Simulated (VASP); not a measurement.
Consider the following.

```
CELL_PARAMETERS angstrom
      4.75561     0.00000     0.00000
      0.00000     4.75561     0.00000
      0.00000     0.00000     3.21978
ATOMIC_POSITIONS crystal
  Mn 0.00000 0.00000 0.00000
  Mn 0.50000 0.50000 0.50000
  F  0.30221 0.30221 0.00000
  F  0.80221 0.19779 0.50000
  F  0.19779 0.80221 0.50000
  F  0.69779 0.69779 0.00000
```
Starting moments (μB, in the order of the record's atoms Mn Mn F F F F): 4.4 -4.4 0.0 0.0 0.0 0.0.

All values below come from LDA (Ceperley-Alder, Perdew-Zunger), VASP's LDA PAW potentials (set 64) (plane waves; VASP). Settings: 620 eV cut-off, 5×5×7 Γ-centred mesh, Gaussian smearing of 0.050 eV, potentials Mn_pv F.

Energy and stress use the plane-wave basis of the starting cell.

### Question
The ions, cell shape and volume at an external pressure of 5.0 GPa are relaxed. What does this cell relax into?

### Answer

```
CELL_PARAMETERS angstrom
      4.68626     0.00000     0.00000
      0.00000     4.68626     0.00000
      0.00000     0.00000     3.18466
ATOMIC_POSITIONS crystal
  Mn 0.00000 0.00000 0.00000
  Mn 0.50000 0.50000 0.50000
  F  0.30140 0.30140 0.00000
  F  0.80141 0.19859 0.50000
  F  0.19859 0.80141 0.50000
  F  0.69859 0.69859 0.00000
```
Space group P4_2/mnm (136), at a tolerance of 0.03 Å. The cell ends with 0.00 μB, on the sites 4.41 -4.41 -0.03 0.03 0.03 -0.03 μB.

### Question
How do energy and volume change from the first to the last step?

### Answer
The energy (σ→0) changes by +7.2 meV/atom and the volume by -4.0 %, in 6 ionic steps.

```csv
step,E(σ→0) (eV),max force (eV/Å),pressure (GPa),volume (Å³)
1,-41.9351,0.010,0.07,72.82
2,-41.8542,0.083,6.99,68.96
3,-41.8914,0.062,5.01,69.95
4,-41.8931,0.061,4.90,70.01
5,-41.8928,0.025,4.91,69.97
6,-41.8921,0.005,4.92,69.94
```

The compound is MnF2 in the rutile structure. This run relaxes it under an external pressure of 5 GPa. Symmetry was kept, so distortions that lower it aren't found.
